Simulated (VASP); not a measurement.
# MgTiCO (an interface model) in VASP: work function with PBEsol

Aim: the work function of MgTiCO (an interface model) with PBEsol.

Program: VASP 6.6.1. These are calculated values, not measurements. Logs are shortened: lines on timing, memory, paths and dates and some standing lists are left out, and cuts for length are marked.

**1. The crystal as given**

The cell holds a interface, 16 atoms: a = 2.975 Å, b = 2.975 Å, c = 27.100 Å, α = 90.00°, β = 90.00°, γ = 90.00°.

The cell was built by a generator and needn't be a form met in nature.

**2. Work function, PBEsol**

Contents of INCAR:

```
ALGO = Normal
DIPOL = 0.5 0.5 0.497
EDIFF = 1E-7
ENCUT = 520
GGA = PS
IDIPOL = 3
ISIF = 2
ISMEAR = 1
LASPH = T
LCHARG = T
LDIPOL = T
LELF = T
LREAL = F
LVACPOTAV = T
LVHAR = T
LWAVE = F
NELM = 60
PREC = Accurate
SIGMA = 0.1
```

Contents of KPOINTS:

```
k-points
0
Gamma
  11 11 1
```

Contents of POSCAR:

```
MgTiCO                                  
1.0
    2.9754204700      0.0000000000      0.0000000000
    0.0000000000      2.9754204700      0.0000000000
    0.0000000000      0.0000000000     27.0999217200
  Mg              O               Ti              C             
     4     4     4     4
Direct
     0.0000000000000000    0.0000000000000000    0.2220140284072158
     0.5000000000000000    0.5000000000000000    0.2986231691337530
     0.0000000000000000    0.0000000000000000    0.3764416709049951
     0.5000000000000000    0.5000000000000000    0.4542490027806041
     0.5000000000000000    0.5000000000000000    0.2202317046096278
     0.0000000000000000    0.0000000000000000    0.2989389256362911
     0.5000000000000000    0.5000000000000000    0.3763727208258422
     0.0000000000000000    0.0000000000000000    0.4541549777145165
     0.0000000000000000    0.0000000000000000    0.5378717437979820
     0.5000000000000000    0.5000000000000000    0.6175259755298380
     0.0000000000000000    0.0000000000000000    0.6967768440218773
     0.5000000000000000    0.5000000000000000    0.7748333698726650
     0.5000000000000000    0.5000000000000000    0.5370075772271773
     0.0000000000000000    0.0000000000000000    0.6173557719891345
     0.5000000000000000    0.5000000000000000    0.6976514782188994
     0.0000000000000000    0.0000000000000000    0.7791713393295787
```

Potentials or basis: VASP PAW PBE potentials, release 64 (Mg, O, Ti_sv, C).

Started as:

```console
cat potpaw_PBE.64/Mg/POTCAR potpaw_PBE.64/O/POTCAR potpaw_PBE.64/Ti_sv/POTCAR potpaw_PBE.64/C/POTCAR > POTCAR
mpirun -np 1 vasp_std > vasp.out
```

OUTCAR:

```text
EDIFF = 1E-7
   ENCUT = 520
   GGA = PS
   ISIF = 2
   ISMEAR = 1
   LASPH = T
   LREAL = F
   NELM = 60
   PREC = Accurate

 ion  position               nearest neighbor table
   1  0.000  0.000  0.222-   6 2.08   5 2.10   5 2.10   5 2.10   5 2.10   2 2.96   2 2.96   2 2.96
                             2 2.96
   2  0.500  0.500  0.299-   6 2.10   6 2.10   6 2.10   6 2.10   7 2.11   5 2.12   1 2.96   1 2.96
                             1 2.96   1 2.96   3 2.98   3 2.98   3 2.98   3 2.98
   3  0.000  0.000  0.376-   6 2.10   7 2.10   7 2.10   7 2.10   7 2.10   8 2.11   4 2.98   4 2.98
                             4 2.98   4 2.98   2 2.98   2 2.98   2 2.98   2 2.98
   4  0.500  0.500  0.454-   8 2.10   8 2.10   8 2.10   8 2.10   7 2.11  13 2.24   3 2.98   3 2.98
                             3 2.98   3 2.98   9 3.09   9 3.09   9 3.09   9 3.09
   5  0.500  0.500  0.220-   1 2.10   1 2.10   1 2.10   1 2.10   2 2.12
   6  0.000  0.000  0.299-   1 2.08   3 2.10   2 2.10   2 2.10   2 2.10   2 2.10
   7  0.500  0.500  0.376-   3 2.10   3 2.10   3 2.10   3 2.10   2 2.11   4 2.11
   8  0.000  0.000  0.454-   4 2.10   4 2.10   4 2.10   4 2.10   3 2.11   9 2.27
   9  0.000  0.000  0.538-  13 2.10  13 2.10  13 2.10  13 2.10  14 2.15   8 2.27   4 3.09   4 3.09
                             4 3.09   4 3.09
  10  0.500  0.500  0.618-  14 2.10  14 2.10  14 2.10  14 2.10  15 2.17  13 2.18
  11  0.000  0.000  0.697-  15 2.10  15 2.10  15 2.10  15 2.10  14 2.15  16 2.23
  12  0.500  0.500  0.775-  15 2.09  16 2.11  16 2.11  16 2.11  16 2.11
  13  0.500  0.500  0.537-   9 2.10   9 2.10   9 2.10   9 2.10  10 2.18   4 2.24
  14  0.000  0.000  0.617-  10 2.10  10 2.10  10 2.10  10 2.10  11 2.15   9 2.15
  15  0.500  0.500  0.698-  12 2.09  11 2.10  11 2.10  11 2.10  11 2.10  10 2.17
  16  0.000  0.000  0.779-  12 2.11  12 2.11  12 2.11  12 2.11  11 2.23

  LATTYP: Found a simple tetragonal cell.
 ALAT       =     2.9754204700
 C/A-ratio  =     9.1079301205

  Lattice vectors:

 A1 = (   2.9754204700,   0.0000000000,   0.0000000000)
 A2 = (   0.0000000000,   2.9754204700,   0.0000000000)
 A3 = (   0.0000000000,   0.0000000000,  27.0999217200)

Analysis of symmetry for initial positions (statically):
=====================================================================
 Subroutine PRICEL returns:
 Original cell was already a primitive cell.

 Routine SETGRP: Setting up the symmetry group for a
 simple tetragonal supercell.

 Subroutine GETGRP returns: Found  8 space group operations
 (whereof  8 operations were pure point group operations)
 out of a pool of 16 trial point group operations.

The static configuration has the point symmetry C_4v.

Analysis of symmetry for dynamics (positions and initial velocities):
=====================================================================
 Subroutine PRICEL returns:
 Original cell was already a primitive cell.

[... 149 lines left out ...]
   IMIX   =      4    mixing-type and parameters
     AMIX     =   0.40;   BMIX     =  1.00
     AMIX_MAG =   1.60;   BMIX_MAG =  1.00
  volume/ion in A,a.u.               =      14.99       101.19
  Fermi-wavevector in a.u.,A,eV,Ry     =   1.206360  2.279690 19.800626  1.455305
  Thomas-Fermi vector in A             =   2.342030
   LORBIT       =      0    0 simple, 1 ext, 2 COOP (PROOUT), +10 PAW based schemes
   GGA     = PS    functional components
   LHFCALC =     F    Hartree Fock is set to
   AEXX    =    0.0000 exact exchange contribution
   IVDW    =     0    specifies the selected vdW correction
   LEPSILON=     F    determine dielectric tensor
   LRPA    =     F    only Hartree local field effects (RPA)
 non-spin polarized calculation
 Methfessel and Paxton  Order N= 1 SIGMA  =   0.10
  energy-cutoff  :      520.00
  volume of cell :      239.92
 maximum number of plane-waves:      6525
 NGX is ok and might be reduce to    24
   NGX = 11   NGY = 11   NGZ =101

 dipolmoment           0.000000      0.000000     -0.104908 electrons x Angstroem

 number of electron      95.9999962 magnetization

 dipolmoment           0.000000      0.000000      0.076478 electrons x Angstroem

 Free energy of the ion-electron system (eV)
  ---------------------------------------------------
  ext. energy  EPLUGINS =         0.00000000
  ---------------------------------------------------
  free energy    TOTEN  =      -127.01240200 eV

  energy without entropy =     -127.01117622  energy(sigma->0) =     -127.01199341

 E-fermi :   3.4754     XC(G=0):  -8.3403

 val. band max:        3.4736781113   @ k =   0.2727   0.2727   0.0000
 cond. band min:       3.4996815739   @ k =   0.4545   0.3636   0.0000
 fundamental gap:      0.0260034626
 Fermi energy:         3.4753809434

 k-point     1 :       0.0000    0.0000    0.0000
  band No.  band energies     occupation
      1     -52.6974      2.00000
      2     -52.6266      2.00000
      3     -52.5654      2.00000
      4     -52.4448      2.00000
      5     -29.3288      2.00000
      6     -29.2071      2.00000
[... 1249 lines left out ...]
     56       7.0818      0.00000
     57       7.1646      0.00000

------------------------ aborting loop because EDIFF is reached ----------------------------------------

  FORCE on cell =-STRESS in cart. coord.  units (eV):
  Direction    XX          YY          ZZ          XY          YZ          ZX
  --------------------------------------------------------------------------------------
  -------------------------------------------------------------------------------------
  Total        1.8140747      1.8140747      0.0526426      0.0000000      0.0000000      0.0000000
  in kB       12.1143755     12.1143755      0.3515471      0.0000000      0.0000000      0.0000000
  external PRESSURE =       8.1934327 kB  Pullay stress =       0.0000000 kB

 VOLUME and BASIS-vectors are now :
 -----------------------------------------------------------------------------
  energy-cutoff  :      520.00
  volume of cell :      239.92
      direct lattice vectors                 reciprocal lattice vectors
     2.975420470  0.000000000  0.000000000     0.336086953  0.000000000  0.000000000
     0.000000000  2.975420470  0.000000000     0.000000000  0.336086953  0.000000000
     0.000000000  0.000000000 27.099921720     0.000000000  0.000000000  0.036900476

 POSITION                                       TOTAL-FORCE (eV/Angst)
 -----------------------------------------------------------------------------------
      0.00000      0.00000      6.01656         0.000000     -0.000000     -0.019002
      1.48771      1.48771      8.09266         0.000000     -0.000000      0.003821
      0.00000      0.00000     10.20154         0.000000     -0.000000      0.003482
      1.48771      1.48771     12.31011         0.000000      0.000000     -0.001834
      1.48771      1.48771      5.96826         0.000000     -0.000000     -0.011041
      0.00000      0.00000      8.10122         0.000000     -0.000000     -0.003516
[... 8 lines left out ...]
      1.48771      1.48771     18.90630         0.000000      0.000000     -0.000520
      0.00000      0.00000     21.11548         0.000000      0.000000      0.010695
 -----------------------------------------------------------------------------------
    total drift:                                0.000000     -0.000000      0.002075

  FREE ENERGIE OF THE ION-ELECTRON SYSTEM (eV)
  ---------------------------------------------------
  free  energy   TOTEN  =      -127.0124019994 eV

  energy  without entropy=     -127.0111762197  energy(sigma->0) =     -127.01199341

 vacuum level on the upper side and lower side of the slab         7.986         6.424
```

OSZICAR:

```text
N       E                     dE             d eps       ncg     rms          rms(c)
DAV:   1     0.126102655975E+04    0.12610E+04   -0.47632E+04  2538   0.174E+03
DAV:   2     0.699259388396E+02   -0.11911E+04   -0.11504E+04  2661   0.526E+02
DAV:   3    -0.133978549132E+03   -0.20390E+03   -0.19801E+03  3589   0.198E+02
[... 21 lines left out ...]
DAV:  25    -0.127012396459E+03   -0.28648E-04   -0.24195E-06  3132   0.141E-02    0.189E-03
DAV:  26    -0.127012400260E+03   -0.38010E-05   -0.17248E-06  2796   0.792E-03    0.132E-03
DAV:  27    -0.127012401588E+03   -0.13280E-05   -0.37667E-07  2361   0.379E-03    0.943E-04
DAV:  28    -0.127012401918E+03   -0.33057E-06   -0.11930E-07  1849   0.299E-03    0.565E-04
DAV:  29    -0.127012401999E+03   -0.81065E-07   -0.10802E-07  1642   0.239E-03
   1 F= -.12701240E+03 E0= -.12701199E+03  d E =-.122578E-02
```

stdout:

```text
POSCAR found type information on POSCAR MgO TiC
 POSCAR found :  4 types and      16 ions
 scaLAPACK will be used
 -----------------------------------------------------------------------------
|                                                                             |
[... 23 lines left out ...]
|     field-free region was found. Please increase the size of  your cell     |
|     in the dimension of the dipole correction to obtain accurate            |
|     workfunction values.                                                    |
|                                                                             |
 -----------------------------------------------------------------------------
```

Run time: 16 min. Hardware: 1 thread of Intel Xeon Platinum 8375C at 2.90GHz (Ice Lake), shared host; peak memory 0.48 GiB.

What came out:

| Item | Value |
| --- | --- |
| Free energy | -127.0124 eV |
| Largest force | 0.019 eV/Å |
| Band gap on the k mesh | none (metal or under the smearing width) |
| Work function of the upper face | 4.51 eV |
| Work function of the lower face | 2.95 eV |

Forces on the atoms (eV/Å):
```
Mg   0.000  0.000 -0.019
Mg   0.000  0.000  0.004
Mg   0.000  0.000  0.003
Mg   0.000  0.000 -0.002
O    0.000  0.000 -0.011
O    0.000  0.000 -0.004
O    0.000  0.000  0.014
O    0.000  0.000  0.011
Ti   0.000  0.000  0.004
Ti   0.000  0.000 -0.006
Ti   0.000  0.000 -0.012
Ti   0.000  0.000  0.002
C    0.000  0.000  0.004
C    0.000  0.000  0.001
C    0.000  0.000 -0.001
C    0.000  0.000  0.011
```

Caveat: the PAW data sets were made with another functional, which shifts forces and pressure a little; semilocal functionals often make such compounds metallic where correlation or magnetic order opens a gap, which also shifts bond lengths.
